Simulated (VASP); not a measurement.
Calculation: PBE GGA, VASP's PBE PAW potentials (set 64) (plane waves; VASP 6.6.1).

VASP input:

### POSCAR
```
C31OSi31
1
    8.7583314357     0.0000000000     0.0000000000
    0.0000000000     8.7583314357     0.0000000000
    0.0000000000     0.0000000000     8.7583314357
Si C O
31 31 1
Direct
  0.4986044361   0.0008342465   0.0005447536
  0.7474987924   0.2485783704   0.0013130852
  0.7474998563   0.0015828694   0.2483243790
  0.9988922952   0.0001093253   0.9998657910
  0.2510452738   0.2482437271   0.0006410871
  0.4988242326   0.4971163318   0.0014220117
  0.7505596253   0.7491766964   0.0008090185
  0.2511365677   0.0008629811   0.2480732905
  0.7550913977   0.5047944139   0.2483018311
  0.4989124681   0.0016996574   0.4968601339
  0.7551091198   0.2484988145   0.5045926979
  0.7505751663   0.0010042743   0.7489776416
  0.9994909156   0.5002586177   0.0007635853
  0.2504087668   0.7486086313   0.9998908471
  0.0005410950   0.2490246207   0.2487979411
  0.2518464365   0.4972263836   0.2483284682
  0.4993253782   0.7502682034   0.2488288267
  0.9995466479   0.0010156306   0.5000725691
  0.2519099028   0.2486281156   0.4968540284
  0.4987524532   0.5049125778   0.5046254444
  0.7509144712   0.7505086818   0.5003817251
  0.2504469070   0.0001978076   0.7482863697
  0.4993508267   0.2491082415   0.7500412889
  0.7508964545   0.5006338245   0.7502719607
  0.9996148847   0.7493613623   0.2487742179
  0.0007271611   0.5006380009   0.5004147177
  0.2512650885   0.7492475269   0.5000917976
  0.9996486174   0.2489709519   0.7490909796
  0.2512566878   0.5002922551   0.7490148984
  0.4992719478   0.7494118258   0.7491461114
  0.9997291961   0.7495120093   0.7492895933
  0.6341556109   0.1130324870   0.1128019927
  0.8723939577   0.3740267172   0.1274158172
  0.8724130635   0.1276155546   0.3737922225
  0.1240120141   0.1240189614   0.1238481847
  0.3633105482   0.3836985755   0.1129410274
  0.6242724993   0.6220861690   0.1274132825
  0.8753033010   0.8740482635   0.1249985571
  0.3634694465   0.1132346624   0.3834357682
  0.8752643636   0.6249634366   0.3757023994
  0.6243149033   0.1276375542   0.6219210627
  0.8752497450   0.3759224203   0.6247471081
  0.8752974067   0.1252434735   0.8738198638
  0.1243535499   0.6249855271   0.1250071148
  0.3743411371   0.8737447255   0.1238253277
  0.1249720957   0.3752656081   0.3749806012
  0.3778441912   0.6221646733   0.3738176455
  0.6255314849   0.8747187048   0.3749663017
  0.1244265735   0.1253162014   0.6246607123
  0.3778953859   0.3741039930   0.6219006493
  0.6261680965   0.6250280976   0.6247586499
  0.8750738944   0.8754114462   0.6245163958
  0.3743446450   0.1241064951   0.8734872699
  0.6254952539   0.3752634025   0.8744782575
  0.8750652835   0.6247587069   0.8751810810
  0.1237631224   0.8734596585   0.3741955123
  0.1256718051   0.6248009150   0.6245709300
  0.3755703482   0.8741440174   0.6247145422
  0.1237426852   0.3744067419   0.8732419843
  0.3755541035   0.6249817502   0.8738970659
  0.6247294483   0.8734242469   0.8732354096
  0.1249210274   0.8745761662   0.8742622171
  0.6452669384   0.3950496710   0.3948439540
```

### INCAR
```
ALGO  =  Fast
EDIFF  =  1E-6
ENCUT  =  400
GGA  =  PE
ISMEAR  =  0
ISPIN  =  2
ISYM  =  0
LASPH  =  .True.
LCHARG  =  .False.
LHYPERFINE  =  .True.
LORBIT  =  11
LREAL  =  Auto
LWAVE  =  .True.
MAGMOM  =  63*0.0159
NELECT  =  255.0
NELM  =  100
NELMIN  =  4
NUPDOWN  =  1
PREC  =  Normal
SIGMA  =  0.05
SYSTEM  =  C31OSi31
```

### KPOINTS
```
K-points
0
gamma
  1 1 1
```

POTCAR, in this order: Si C O (PBE.64 set). Program: vasp_gam. Read from the step before: WAVECAR.

Output of the run:

**OSZICAR**
```
       N       E                     dE             d eps       ncg     rms          rms(c)
DAV:   1    -0.457951431629E+03   -0.45795E+03   -0.16140E-05   800   0.152E-02    0.366E-03
RMM:   2    -0.457951430893E+03    0.73640E-06   -0.60349E-06   653   0.613E-03    0.219E-03
RMM:   3    -0.457951430705E+03    0.18807E-06   -0.30287E-06   571   0.307E-03    0.107E-03
RMM:   4    -0.457951430746E+03   -0.41069E-07   -0.53837E-07   468   0.155E-03
   1 F= -.45795143E+03 E0= -.45795143E+03  d E =-.509479E-07  mag=     1.0000
```

### OUTCAR
```
------------------------ aborting loop because EDIFF is reached ----------------------------------------
  FORCE on cell =-STRESS in cart. coord.  units (eV):
  Direction    XX          YY          ZZ          XY          YZ          ZX
  --------------------------------------------------------------------------------------
  Total        5.5580231      5.5413638      5.5102141      3.3093266      3.3400893      3.3306244
  in kB       13.2546053     13.2148767     13.1405918      7.8919819      7.9653439      7.9427722
  external PRESSURE =      13.2033579 kB  Pullay stress =       0.0000000 kB
  volume of cell :      671.84
      direct lattice vectors                 reciprocal lattice vectors
     8.758331436  0.000000000  0.000000000     0.114176999  0.000000000  0.000000000
     0.000000000  8.758331436  0.000000000     0.000000000  0.114176999  0.000000000
     0.000000000  0.000000000  8.758331436     0.000000000  0.000000000  0.114176999
 POSITION                                       TOTAL-FORCE (eV/Angst)
 -----------------------------------------------------------------------------------
      4.36694      0.00731      0.00477        -0.013777     -0.003220      0.004898
      6.54684      2.17713      0.01150        -0.008920      0.010786      0.007578
      6.54685      0.01386      2.17491        -0.006517     -0.000808      0.010979
      8.74863      0.00096      8.75716        -0.004966     -0.000162      0.003333
      2.19874      2.17420      0.00561         0.007863     -0.003367     -0.004473
      4.36887      4.35391      0.01245         0.002521     -0.004653      0.002333
      6.57365      6.56154      0.00709        -0.006271      0.002880      0.008112
      2.19954      0.00756      2.17271         0.002692     -0.002158     -0.008556
      6.61334      4.42116      2.17471        -0.000157      0.003608      0.003190
      4.36964      0.01489      4.35167         0.002387     -0.004772     -0.002645
      6.61350      2.17643      4.41939         0.001599      0.002716      0.002886
      6.57379      0.00880      6.55979        -0.007641      0.011076     -0.001318
      8.75387      4.38143      0.00669         0.005634     -0.005163      0.013951
      2.19316      6.55656      8.75738         0.005895     -0.014976      0.001300
      0.00474      2.18104      2.17905         0.000620      0.003140      0.004989
      2.20575      4.35487      2.17494        -0.001004     -0.013046      0.013860
      4.37326      6.57110      2.17933        -0.005324     -0.002275      0.000866
      8.75436      0.00890      4.37980        -0.001188      0.007796     -0.012556
      2.20631      2.17757      4.35161         0.006178      0.013928     -0.001170
      4.36824      4.42219      4.41968        -0.001422     -0.000525      0.001331
      6.57676      6.57320      4.38251        -0.010975     -0.007824     -0.002772
      2.19350      0.00173      6.55374         0.006244     -0.001349     -0.011620
      4.37348      2.18177      6.56911        -0.002246      0.004804     -0.005896
      6.57660      4.38472      6.57113        -0.008862     -0.002547     -0.007616
      8.75496      6.56316      2.17885         0.004250     -0.007215      0.002018
      0.00637      4.38475      4.38280         0.003244     -0.006549     -0.006327
      2.20066      6.56216      4.37997         0.014683      0.000222     -0.009003
      8.75525      2.18057      6.56079        -0.000732      0.004902     -0.005312
      2.20059      4.38173      6.56012         0.016155     -0.001916      0.001823
      4.37279      6.56360      6.56127        -0.002582     -0.010774     -0.002621
      8.75596      6.56447      6.56253         0.002797     -0.006852     -0.007978
      5.55415      0.98998      0.98796        -0.019722      0.010903      0.002966
      7.64072      3.27585      1.11595         0.001177     -0.005262     -0.001486
      7.64088      1.11770      3.27380         0.000857      0.003127     -0.000847
      1.08614      1.08620      1.08470        -0.010150     -0.000613     -0.003290
      3.18199      3.36056      0.98917         0.010660     -0.010215     -0.002519
      5.46759      5.44844      1.11593         0.002213     -0.000041      0.006373
      7.66620      7.65520      1.09478        -0.004264      0.003480      0.003361
      3.18339      0.99175      3.35826         0.002482     -0.001892     -0.013373
      7.66586      5.47364      3.29053         0.001157      0.007431     -0.002170
      5.46796      1.11789      5.44699         0.001234      0.004260     -0.001964
      7.66573      3.29245      5.47174         0.003263     -0.001647      0.006166
      7.66614      1.09692      7.65320         0.001091      0.002652      0.003786
      1.08913      5.47383      1.09485        -0.004493      0.005266      0.001168
      3.27860      7.65255      1.08450         0.000624     -0.001540     -0.002914
      1.09455      3.28670      3.28420        -0.000732     -0.008244     -0.007942
      3.30928      5.44912      3.27402         0.007088      0.003670     -0.005136
      5.47861      7.66108      3.28408        -0.000836      0.001103     -0.006057
      1.08977      1.09756      5.47099        -0.003378      0.001526      0.005064
      3.30973      3.27653      5.44681         0.001435     -0.007333      0.002113
      5.48419      5.47420      5.47184         0.005266      0.004587      0.005721
      7.66419      7.66714      5.46972         0.000238      0.012015      0.002614
      3.27863      1.08697      7.65029        -0.001052     -0.002732     -0.004815
      5.47829      3.28668      7.65897         0.001076     -0.009664      0.002590
      7.66411      5.47184      7.66513        -0.000520     -0.000131      0.008864
      1.08396      7.65005      3.27733        -0.003889      0.001162      0.000931
      1.10068      5.47221      5.47020         0.004889     -0.000351     -0.000461
      3.28937      7.65604      5.47146         0.004120      0.003537     -0.000128
      1.08378      3.27918      7.64814        -0.005152     -0.002819     -0.004041
      3.28923      5.47380      7.65388        -0.000394      0.001579      0.000500
      5.47159      7.64974      7.64809         0.000698      0.005617     -0.000543
      1.09410      7.65983      7.65708        -0.004568      0.008208      0.007485
      5.65146      3.45998      3.45817         0.009404      0.006654      0.004400
 -----------------------------------------------------------------------------------
    total drift:                                0.008854     -0.059109     -0.093999
  FREE ENERGIE OF THE ION-ELECTRON SYSTEM (eV)
  ---------------------------------------------------
  free  energy   TOTEN  =      -457.9514307457 eV

  energy  without entropy=     -457.9514306948  energy(sigma->0) =     -457.95143072

 total charge

# of ion       s       p       d       tot
------------------------------------------
    1        0.700   0.977   0.000   1.676
    2        0.700   0.974   0.000   1.674
    3        0.700   0.974   0.000   1.674
    4        0.699   0.966   0.000   1.665
    5        0.700   0.977   0.000   1.676
    6        0.700   0.974   0.000   1.674
    7        0.698   0.957   0.000   1.655
    8        0.700   0.977   0.000   1.676
    9        0.702   0.920   0.000   1.622
   10        0.700   0.974   0.000   1.674
   11        0.702   0.920   0.000   1.622
   12        0.698   0.957   0.000   1.655
   13        0.698   0.957   0.000   1.655
   14        0.699   0.967   0.000   1.666
   15        0.698   0.969   0.000   1.667
   16        0.700   0.974   0.000   1.674
   17        0.698   0.969   0.000   1.667
   18        0.698   0.957   0.000   1.655
   19        0.700   0.974   0.000   1.674
   20        0.702   0.920   0.000   1.622
   21        0.699   0.970   0.000   1.669
...
```
(Selected blocks of OUTCAR.)

File OUTCAR:
```
 val. band max:        8.7804337565   @ k =   0.0000   0.0000   0.0000

 cond. band min:       9.0012301369   @ k =   0.0000   0.0000   0.0000


 Fermi energy:         8.5385661217

 spin component 1

 k-point     1 :       0.0000    0.0000    0.0000
  band No.  band energies     occupation
      1     -12.6160      1.00000
      2      -7.5465      1.00000
      3      -6.1720      1.00000
      4      -6.1716      1.00000
      5      -6.0411      1.00000
      6      -6.0409      1.00000
      7      -5.9690      1.00000
      8      -5.6675      1.00000
      9      -4.8354      1.00000
     10      -4.8348      1.00000
     11      -4.7503      1.00000
     12      -4.7500      1.00000
     13      -4.7115      1.00000
     14      -4.6879      1.00000
     15      -4.6596      1.00000
     16      -4.6592      1.00000
     17      -4.5487      1.00000
     18      -4.5481      1.00000
     19      -4.3773      1.00000
     20      -4.2194      1.00000
     21      -4.1311      1.00000
     22      -4.1302      1.00000
     23      -3.8803      1.00000
     24      -2.9608      1.00000
     25      -2.7735      1.00000
     26      -2.7725      1.00000
     27      -2.5636      1.00000
     28      -2.5285      1.00000
     29      -2.4750      1.00000
     30      -2.4740      1.00000
     31      -2.3291      1.00000
     32      -2.3288      1.00000
     33      -0.9614      1.00000
     34      -0.9612      1.00000
     35      -0.8130      1.00000
     36      -0.7354      1.00000
     37      -0.3297      1.00000
     38      -0.3294      1.00000
     39       0.0334      1.00000
     40       0.2764      1.00000
     41       0.2768      1.00000
     42       0.6254      1.00000
     43       0.6257      1.00000
     44       0.6656      1.00000
     45       0.9991      1.00000
     46       1.1856      1.00000
     47       1.1858      1.00000
     48       1.5749      1.00000
     49       1.6496      1.00000
...
```

At this cut-off the stress carries a Pulay error, which pulls relaxed volumes low. The cell is charged, with a uniform compensating background.  The supercell is sampled at Γ alone, which is coarse: total energies, pressure and levels can be off, energies of defects by several tenths of an eV.

The cell is a supercell with a defect, built from SiC (zinc blende): O_C-vac_Si, charge -1.
